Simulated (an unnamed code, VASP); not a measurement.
# PbS in two plane-wave programs, part 3 of 3

Aim: how closely do two programs agree when they are given the same cell, functional and k mesh? The cell is taken from a series of runs on this material, whose earlier steps may have relaxed, scaled, displaced or heated it; both programs get it as it stands.

VASP 6.6.1 and the unnamed code.

So far: The starting structure; the unnamed code: zone-centre phonons, PBEsol; VASP: zone-centre phonons, PBEsol.

### 3. VASP: zone-centre phonons, PBEsol (continued)

Level of this step: PBEsol; plane waves and PAW (Pb_d, S) (VASP).

Numbers of over 12 decimals in the logs are rounded to 6 here.

OUTCAR, selected parts (step 3):

```text
ion  position               nearest neighbor table
   1  0.000  0.000  0.221-   4 2.66   3 2.95   3 2.95   3 2.95   3 2.95   2 4.07   2 4.07   2 4.07
                             2 4.07
   2  0.500  0.500  0.316-   3 2.66   4 2.95   4 2.95   4 2.95   4 2.95   1 4.07   1 4.07   1 4.07
                             1 4.07
   3  0.500  0.500  0.226-   2 2.66   1 2.95   1 2.95   1 2.95   1 2.95
   4  0.000  0.000  0.311-   1 2.66   2 2.95   2 2.95   2 2.95   2 2.95

  LATTYP: Found a simple tetragonal cell.
 ALAT       =     4.1680408634
 C/A-ratio  =     7.1352490377

 Subroutine GETGRP returns: Found 16 space group operations
 (whereof  8 operations were pure point group operations)

The static configuration has the point symmetry C_4v.
 The point group associated with its full space group is D_4h.

 Found     15 irreducible k-points:

   k-points           NKPTS =     15   k-points in BZ     NKDIM =     15   number of bands    NBANDS=     26

   dimension x,y,z NGX =    30 NGY =   30 NGZ =  224
   dimension x,y,z NGXF=    60 NGYF=   60 NGZF=  448

   ENCUT  =  500.0 eV  36.75 Ry    6.06 a.u.   7.60  7.60 54.22*2*pi/ulx,y,z

   NELECT =      40.0000    total number of electrons

 k-points in reciprocal lattice and weights: Automatic mesh
   0.00000000  0.00000000  0.00000000       0.016
   0.12500000  0.00000000  0.00000000       0.062
   0.25000000  0.00000000  0.00000000       0.062
   0.37500000  0.00000000  0.00000000       0.062
   0.50000000  0.00000000  0.00000000       0.031
   0.12500000  0.12500000  0.00000000       0.062
   0.25000000  0.12500000  0.00000000       0.125
   0.37500000  0.12500000  0.00000000       0.125
   0.50000000  0.12500000  0.00000000       0.062
[...]
0.50000000  0.37500000  0.00000000       0.062
   0.50000000  0.50000000  0.00000000       0.016

 average (electrostatic) potential at core
       1 -98.9718       2 -98.9718       3 -93.1049       4 -93.1050

  Total       -0.0187093     -0.0187093     -0.0546141      0.0000000      0.0000000      0.0000000
  in kB       -0.0580180     -0.0580180     -0.1693597      0.0000000      0.0000000      0.0000000
  external PRESSURE =      -0.0951319 kB  Pullay stress =       0.0000000 kB

  energy-cutoff  :      500.00
  volume of cell :      516.66
      direct lattice vectors                 reciprocal lattice vectors
     2.947249959  2.947249959  0.000000000     0.169649676  0.169649676  0.000000000
    -2.947249959  2.947249959  0.000000000    -0.169649676  0.169649676  0.000000000
     0.000000000  0.000000000 29.740009560     0.000000000  0.000000000  0.033624737

 POSITION                                       TOTAL-FORCE (eV/Angst)
 -----------------------------------------------------------------------------------
      0.00000      0.00000      6.58217         0.000000      0.000000      0.004382
      0.00000      2.94725      9.38783        -0.000000     -0.000000     -0.004382
      0.00000      2.94725      6.72532         0.000000      0.000000     -0.002177
      0.00000      0.00000      9.24468        -0.000000     -0.000000      0.002177
 -----------------------------------------------------------------------------------
    total drift:                               -0.000000      0.000000     -0.000024

 Eigenvectors and eigenvalues of the dynamical matrix
 ----------------------------------------------------

   1 f  =    8.002135 THz    50.278897 2PiTHz  266.922491 cm-1    33.094156 meV
             X         Y         Z           dx          dy          dz
      0.000000  0.000000  6.582168     0.000000    0.000000   -0.259144
      0.000000  2.947250  9.387832    -0.000000   -0.000000   -0.259144
      0.000000  2.947250  6.725321    -0.000000   -0.000000    0.657909
      0.000000  0.000000  9.244679     0.000000    0.000000    0.657909

   2 f  =    6.357548 THz    39.945652 2PiTHz  212.064975 cm-1    26.292694 meV
             X         Y         Z           dx          dy          dz
      0.000000  0.000000  6.582168     0.000000    0.000000    0.245216
      0.000000  2.947250  9.387832    -0.000000   -0.000000   -0.245216
      0.000000  2.947250  6.725321    -0.000000   -0.000000    0.663226
      0.000000  0.000000  9.244679     0.000000    0.000000   -0.663226

   3 f  =    4.653753 THz    29.240389 2PiTHz  155.232475 cm-1    19.246365 meV
             X         Y         Z           dx          dy          dz
      0.000000  0.000000  6.582168     0.025068    0.062888   -0.000000
      0.000000  2.947250  9.387832    -0.025068   -0.062888    0.000000
      0.000000  2.947250  6.725321    -0.260622   -0.653829   -0.000000
      0.000000  0.000000  9.244679     0.260622    0.653829    0.000000

   4 f  =    4.653753 THz    29.240389 2PiTHz  155.232475 cm-1    19.246365 meV
             X         Y         Z           dx          dy          dz
      0.000000  0.000000  6.582168     0.062888   -0.025068    0.000000
      0.000000  2.947250  9.387832    -0.062888    0.025068   -0.000000
      0.000000  2.947250  6.725321    -0.653829    0.260622   -0.000000
      0.000000  0.000000  9.244679     0.653829   -0.260622    0.000000

   5 f  =    1.970468 THz    12.380818 2PiTHz   65.727749 cm-1     8.149199 meV
             X         Y         Z           dx          dy          dz
      0.000000  0.000000  6.582168    -0.085969   -0.244280    0.000000
      0.000000  2.947250  9.387832    -0.085969   -0.244280   -0.000000
      0.000000  2.947250  6.725321     0.218429    0.620665   -0.000000
      0.000000  0.000000  9.244679     0.218429    0.620665    0.000000

   6 f  =    1.970468 THz    12.380818 2PiTHz   65.727749 cm-1     8.149199 meV
             X         Y         Z           dx          dy          dz
      0.000000  0.000000  6.582168     0.244280   -0.085969   -0.000000
      0.000000  2.947250  9.387832     0.244280   -0.085969    0.000000
      0.000000  2.947250  6.725321    -0.620665    0.218429    0.000000
      0.000000  0.000000  9.244679    -0.620665    0.218429   -0.000000

   7 f  =    1.836049 THz    11.536237 2PiTHz   61.244009 cm-1     7.593286 meV
             X         Y         Z           dx          dy          dz
      0.000000  0.000000  6.582168     0.000000    0.000000    0.663226
      0.000000  2.947250  9.387832     0.000000   -0.000000   -0.663226
      0.000000  2.947250  6.725321    -0.000000   -0.000000   -0.245216
      0.000000  0.000000  9.244679    -0.000000    0.000000    0.245216

   8 f  =    1.123712 THz     7.060490 2PiTHz   37.482993 cm-1     4.647297 meV
             X         Y         Z           dx          dy          dz
      0.000000  0.000000  6.582168    -0.681618    0.175537    0.000000
      0.000000  2.947250  9.387832     0.681618   -0.175537    0.000000
      0.000000  2.947250  6.725321    -0.065561    0.016884    0.000000
      0.000000  0.000000  9.244679     0.065561   -0.016884    0.000000

   9 f  =    1.123712 THz     7.060490 2PiTHz   37.482993 cm-1     4.647297 meV
             X         Y         Z           dx          dy          dz
      0.000000  0.000000  6.582168     0.175537    0.681618   -0.000000
      0.000000  2.947250  9.387832    -0.175537   -0.681618   -0.000000
      0.000000  2.947250  6.725321     0.016884    0.065561   -0.000000
      0.000000  0.000000  9.244679    -0.016884   -0.065561   -0.000000

  10 f/i=    0.000313 THz     0.001967 2PiTHz    0.010444 cm-1     0.001295 meV
             X         Y         Z           dx          dy          dz
      0.000000  0.000000  6.582168     0.421816   -0.504983    0.000000
      0.000000  2.947250  9.387832     0.421816   -0.504983    0.000000
      0.000000  2.947250  6.725321     0.166017   -0.198750    0.000000
      0.000000  0.000000  9.244679     0.166017   -0.198750    0.000000

  11 f/i=    0.000313 THz     0.001967 2PiTHz    0.010444 cm-1     0.001295 meV
             X         Y         Z           dx          dy          dz
      0.000000  0.000000  6.582168    -0.504983   -0.421816   -0.000000
      0.000000  2.947250  9.387832    -0.504983   -0.421816   -0.000000
      0.000000  2.947250  6.725321    -0.198750   -0.166017   -0.000000
      0.000000  0.000000  9.244679    -0.198750   -0.166017   -0.000000

  12 f/i=    0.003437 THz     0.021593 2PiTHz    0.114634 cm-1     0.014213 meV
             X         Y         Z           dx          dy          dz
      0.000000  0.000000  6.582168     0.000000    0.000000   -0.657909
      0.000000  2.947250  9.387832     0.000000    0.000000   -0.657909
      0.000000  2.947250  6.725321     0.000000    0.000000   -0.259144
      0.000000  0.000000  9.244679     0.000000    0.000000   -0.259144

 ELASTIC MODULI CONTR FROM IONIC RELAXATION (kBar)
 Direction    XX          YY          ZZ          XY          YZ          ZX
 --------------------------------------------------------------------------------
 XX         -18.7670    -18.7670    -38.2825      0.0000     -0.0000      0.0000
 YY         -18.7670    -18.7670    -38.2825      0.0000     -0.0000      0.0000
 ZZ         -38.2825    -38.2825   -218.2295      0.0000      0.0000     -0.0000
 XY           0.0000      0.0000      0.0000      0.0000      0.0000      0.0000
 YZ          -0.0000     -0.0000      0.0000      0.0000    -24.1314     -0.0000
 ZX           0.0000      0.0000     -0.0000      0.0000     -0.0000    -27.7191
 --------------------------------------------------------------------------------
```

### 4. Comparison

Known differences besides the potentials themselves: fixed occupations in the unnamed code, narrow Gaussian smearing in VASP; the unnamed code cuts the interaction across the vacuum, VASP repeats the sheet without a dipole correction; VASP's run holds the zone centre alone; the cutoff is 420 eV in the unnamed code and 500 eV in VASP; the unnamed code makes its cores anew for this functional, VASP keeps those of its PBE data sets. Total energies have different zeros and are not compared.

The two programs side by side:

| quantity | unnamed code | VASP | difference |
| --- | --- | --- | --- |
| optical mode 1 to 2 (cm⁻¹) | 37.0 | 37.5 | -0.5 |
| optical mode 3 (cm⁻¹) | 60.9 | 61.2 | -0.61 % |
| optical mode 4 to 5 (cm⁻¹) | 64.5 | 65.7 | -1.87 % |
| optical mode 6 to 7 (cm⁻¹) | 152.8 | 155.2 | -1.54 % |
| optical mode 8 (cm⁻¹) | 212.1 | 212.1 | +0.02 % |
| optical mode 9 (cm⁻¹) | 267.6 | 266.9 | +0.24 % |

Modes are paired by rising frequency, not by their patterns, so a pair may set unlike modes beside each other; they are those without the splitting of longitudinal modes. Where the cell holds vacuum, a pressure given here is an average over it and none of the material.

### 5. Results

| Item | Value |
| --- | --- |
| r.m.s. difference of the optical zone-centre modes, each program's sorted by frequency (zone-centre phonons, PBEsol) | 1.3 cm⁻¹ |
| difference in optical mode 4 to 5 (zone-centre phonons, PBEsol) | -1.9 % |

The r.m.s. difference of the optical zone-centre modes, each program's sorted by frequency is 1.3 cm⁻¹ (zone-centre phonons, PBEsol). Among the rows given in per cent, the largest difference of the zone-centre phonons, PBEsol pair is in optical mode 4 to 5, -1.9 %. Such differences can come from data sets, numerical settings and the points named under the comparisons, not from the functional's error against experiment.

Measured cost of the runs behind these results (DFPT phonons, PBEsol, PbS, 4 atoms, k-mesh 8×8×1), on shared hosts:

| program | cutoff | q-mesh | hardware | wall time |
| --- | --- | --- | --- | --- |
| VASP | 500 eV | – | 2 MPI ranks of Intel Xeon Platinum 8259CL at 2.50GHz (Skylake/Cascade Lake) | not given |
| unnamed code | 420 eV | 4×4×1 | 8 threads of Arm Neoverse N1 | 13 min |

[Lines on the potential files, build, host, timing and source positions are cut from VASP's logs without a mark.]

[Logs are printed without paths, hosts, clocks, repeated set-up lines and the standing remarks that a program may print on its own settings, such as how far it seeks lower states.]

[Hosts, paths, dates, database ids (printed as entryN), source tags and the programs' standing remarks are cut or masked in the printed files.]

[VASP runs that did not converge can be left out without a line of their own.]
